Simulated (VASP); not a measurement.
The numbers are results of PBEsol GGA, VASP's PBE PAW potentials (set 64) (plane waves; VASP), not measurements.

VASP input:

File KPOINTS:
```
Automatic mesh
0
Gamma
6 6 6
0 0 0
```

**INCAR**
```
SYSTEM  =  Mg2Ge
PREC  =  Accurate; ENCUT  =  500; LREAL  =  .FALSE.
LASPH  =  .TRUE.
EDIFF  =  1E-6; NELM  =  100; ALGO  =  Normal
LMAXMIX  =  4
ISMEAR  =  0; SIGMA  =  0.05
GGA  =  PS
IBRION  =  2; NSW  =  40; ISIF  =  3
EDIFFG  =  -0.02; PSTRESS  =  100
LWAVE  =  .FALSE.; LCHARG  =  .FALSE.
```

File POSCAR:
```
Mg2Ge
1
    0.0000000000     3.0957244693     3.0957244693
    3.0957244693     0.0000000000     3.0957244693
    3.0957244693     3.0957244693     0.0000000000
Mg Ge
2 1
Direct
  0.2500000000   0.2500000000   0.2500000000
  0.7500000000   0.7500000000   0.7500000000
  0.0000000000   0.0000000000   0.0000000000
```

POTCAR, in this order: Mg Ge_d (PBE.64 set). Program: vasp_std.

The run wrote:

File OUTCAR:
```
 ion  position               nearest neighbor table
   1  0.250  0.250  0.250-   3 2.68   3 2.68   3 2.68   3 2.68   2 3.10   2 3.10   2 3.10   2 3.10
                             2 3.10   2 3.10
   2  0.750  0.750  0.750-   3 2.68   3 2.68   3 2.68   3 2.68   1 3.10   1 3.10   1 3.10   1 3.10
                             1 3.10   1 3.10
   3  0.000  0.000  0.000-   2 2.68   2 2.68   2 2.68   1 2.68   2 2.68   1 2.68   1 2.68   1 2.68
  LATTYP: Found a face centered cubic cell.
 ALAT       =     6.1914489386
 Subroutine PRICEL returns:
 Original cell was already a primitive cell.
 Subroutine GETGRP returns: Found 48 space group operations
The static configuration has the point symmetry O_h .
The dynamic configuration has the point symmetry O_h .
 Subroutine INISYM returns: Found 48 space group operations
 Subroutine IBZKPT returns following result:
 Found     16 irreducible k-points:

 Following reciprocal coordinates:
            Coordinates               Weight
  0.000000  0.000000  0.000000      1.000000
  0.166667  0.000000  0.000000      8.000000
  0.333333  0.000000  0.000000      8.000000
  0.500000  0.000000  0.000000      4.000000
  0.166667  0.166667  0.000000      6.000000
  0.333333  0.166667  0.000000     24.000000
  0.500000  0.166667  0.000000     24.000000
 -0.333333  0.166667  0.000000     24.000000
 -0.166667  0.166667  0.000000     12.000000
  0.333333  0.333333  0.000000      6.000000
  0.500000  0.333333  0.000000     24.000000
 -0.333333  0.333333  0.000000     12.000000
  0.500000  0.500000  0.000000      3.000000
  0.500000  0.333333  0.166667     24.000000
 -0.333333  0.333333  0.166667     24.000000
 -0.333333  0.500000  0.166667     12.000000
   k-points           NKPTS =     16   k-points in BZ     NKDIM =     16   number of bands    NBANDS=     13
   number of dos      NEDOS =    301   number of ions     NIONS =      3
   total plane-waves  NPLWV =  32768
   dimension x,y,z NGX =    32 NGY =   32 NGZ =   32
   dimension x,y,z NGXF=    64 NGYF=   64 NGZF=   64
...
```

**OSZICAR**
```
       N       E                     dE             d eps       ncg     rms          rms(c)
DAV:   1     0.771332440433E+02    0.77133E+02   -0.90431E+03   446   0.230E+03
DAV:   2    -0.292964190384E+00   -0.77426E+02   -0.75250E+02   451   0.420E+02
DAV:   3    -0.944180969480E+01   -0.91488E+01   -0.90988E+01   521   0.970E+01
DAV:   4    -0.968544908515E+01   -0.24364E+00   -0.24359E+00   471   0.169E+01
DAV:   5    -0.969089860622E+01   -0.54495E-02   -0.54492E-02   534   0.276E+00    0.350E+00
DAV:   6    -0.925188169260E+01    0.43902E+00   -0.54336E-01   506   0.384E+00    0.183E+00
DAV:   7    -0.914947752605E+01    0.10240E+00   -0.32032E-01   476   0.401E+00    0.493E-01
DAV:   8    -0.914808815370E+01    0.13894E-02   -0.20444E-02   506   0.227E+00    0.126E-01
DAV:   9    -0.914768085057E+01    0.40730E-03   -0.24934E-03   501   0.736E-01    0.507E-02
DAV:  10    -0.914760817360E+01    0.72677E-04   -0.31605E-04   476   0.152E-01    0.981E-03
DAV:  11    -0.914761224905E+01   -0.40755E-05   -0.23303E-05   491   0.528E-02    0.905E-03
DAV:  12    -0.914760864373E+01    0.36053E-05   -0.15862E-05   511   0.271E-02    0.925E-04
DAV:  13    -0.914760860511E+01    0.38622E-07   -0.59898E-07   263   0.643E-03
   1 F= -.54441601E+01 E0= -.54437683E+01  d E =-.544416E+01
       N       E                     dE             d eps       ncg     rms          rms(c)
DAV:   1    -0.102830731967E+02   -0.11355E+01   -0.17107E+01   506   0.717E+01    0.696E+00
DAV:   2    -0.917915904806E+01    0.11039E+01   -0.20846E+00   481   0.302E+01    0.328E+00
DAV:   3    -0.890442516651E+01    0.27473E+00   -0.25517E-01   501   0.825E+00    0.113E+00
DAV:   4    -0.886878151261E+01    0.35644E-01   -0.23109E-02   481   0.235E+00    0.375E-01
DAV:   5    -0.886863513528E+01    0.14638E-03   -0.46412E-04   526   0.381E-01    0.119E-01
DAV:   6    -0.886861502294E+01    0.20112E-04   -0.59895E-05   481   0.683E-02    0.235E-02
DAV:   7    -0.886861499430E+01    0.28647E-07   -0.51396E-06   466   0.164E-02
   2 F= -.54873335E+01 E0= -.54871783E+01  d E =-.431734E-01
       N       E                     dE             d eps       ncg     rms          rms(c)
DAV:   1    -0.913489977921E+01   -0.26628E+00   -0.20847E+00   511   0.295E+01    0.215E+00
DAV:   2    -0.901961414481E+01    0.11529E+00   -0.19469E-01   491   0.802E+00    0.109E+00
DAV:   3    -0.898943361088E+01    0.30181E-01   -0.36804E-02   501   0.313E+00    0.333E-01
DAV:   4    -0.898586999479E+01    0.35636E-02   -0.26166E-03   496   0.819E-01    0.120E-01
DAV:   5    -0.898575190089E+01    0.11809E-03   -0.98419E-05   451   0.140E-01    0.392E-02
DAV:   6    -0.898574883772E+01    0.30632E-05   -0.81011E-06   456   0.496E-02    0.261E-03
DAV:   7    -0.898574814601E+01    0.69171E-06   -0.66043E-07   263   0.105E-02
   3 F= -.55018981E+01 E0= -.55016333E+01  d E =-.577380E-01
```

OUTCAR:
```
------------------------ aborting loop because EDIFF is reached ----------------------------------------
  FORCE on cell =-STRESS in cart. coord.  units (eV):
  Direction    XX          YY          ZZ          XY          YZ          ZX
  --------------------------------------------------------------------------------------
  Total        3.5237962      3.5237962      3.5237962      0.0000000      0.0000000     -0.0000000
  in kB      101.1466086    101.1466086    101.1466086      0.0000000      0.0000000     -0.0000000
  external PRESSURE =       1.1466086 kB  Pullay stress =     100.0000000 kB
  volume of cell :       55.82
      direct lattice vectors                 reciprocal lattice vectors
     0.000000000  3.033285915  3.033285915    -0.164837742  0.164837742  0.164837742
     3.033285915  0.000000000  3.033285915     0.164837742 -0.164837742  0.164837742
     3.033285915  3.033285915  0.000000000     0.164837742  0.164837742 -0.164837742
  FREE ENERGIE OF THE ION-ELECTRON SYSTEM (eV)
  ---------------------------------------------------
  free  energy   TOTEN  =        -8.9857481460 eV

  energy  without entropy=       -8.9852185486  energy(sigma->0) =       -8.98548335
  enthalpy is  TOTEN    =        -5.5018980606 eV   P V=        3.4838500854

 reached required accuracy - stopping structural energy minimisation
```
(Selected blocks of OUTCAR.)

File CONTCAR:
```
Mg2Ge
   1.00000000000000
     0.0000000000000000    3.0332859145139857    3.0332859145139857
     3.0332859145139857    0.0000000000000000    3.0332859145139857
     3.0332859145139857    3.0332859145139857    0.0000000000000000
  Mg              Ge
     2     1
Direct
     0.2500000000000000    0.2500000000000000    0.2500000000000000
     0.7500000000000000    0.7500000000000000    0.7500000000000000
     0.0000000000000000    0.0000000000000000    0.0000000000000000
```

Energy and stress use the plane-wave basis of the starting cell.

The compound is Mg2Ge in the antifluorite structure. This run relaxes it under an external pressure of 10 GPa. Symmetry was kept, so distortions that lower it aren't found.
